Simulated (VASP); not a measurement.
**AcCuO3: single point with LDA**

Crystal: AcCuO3.

```
Ac Cu O
1.0
     3.85058    0.00000    0.00000
     0.00000    3.85058    0.00000
     0.00000    0.00000    3.85058
Ac Cu O
1 1 3
Direct
  0.00000 0.00000 0.00000
  0.50000 0.50000 0.50000
  0.50000 0.50000 0.00000
  0.50000 0.00000 0.50000
  0.00000 0.50000 0.50000
```

The cell comes from a database or a generator and needn't be the stable form of this composition.

```
Program             : VASP 6.6.1
Task                : single point
Functional          : LDA
Potentials or basis : VASP PAW LDA potentials, release 64 (Ac, Cu, O)
Cutoff              : 520 eV
k mesh              : 5 × 5 × 5
Occupations         : gaussian, width 0.05 eV
Spin                : collinear spin, typed start
Starting moments    : [0.0, 2.0, 0.0, 0.0, 0.0] μB
```

```yaml
Pressure: 0.9 GPa
Band_gap_on_the_k_mesh: none (metal or under the smearing width)
Net_moment: 0.40 μB per cell
Site_moments: Ac -0.00; Cu +0.18; O +0.07 μB
Valence_electrons_inside_the_program's_atomic_spheres: Ac 8.33; Cu 10.07; O 4.97
```

Levels at points of the mesh, in eV from the Fermi level:
Spin up:
```csv
k point,band 16,band 17,band 18,band 19,band 20,band 21,band 22,band 23,band 24,band 25
"(0.00, 0.00, 0.00)",-2.35,-2.35,-2.35,-0.89,-0.89,-0.89,3.40,3.40,5.84,7.19
```
Spin down:
| k point | band 16 | band 17 | band 18 | band 19 | band 20 | band 21 | band 22 | band 23 | band 24 | band 25 |
| --- | --- | --- | --- | --- | --- | --- | --- | --- | --- | --- |
| (0.00, 0.00, 0.00) | -2.27 | -2.27 | -2.27 | -0.78 | -0.78 | -0.78 | 3.40 | 3.40 | 5.89 | 7.19 |

Run time: 59 s on 1 thread of AMD EPYC 7R43 64-Core Processor (Zen 3), on a shared host, peak memory 0.15 GiB.

Caveat: spin-orbit coupling is left out, which moves the levels of the heavy elements; semilocal functionals often make such compounds metallic where correlation or magnetic order opens a gap, which also shifts bond lengths. With open d or f shells a metallic result of LDA can be an artefact of self-interaction; +U or a hybrid may open a gap.
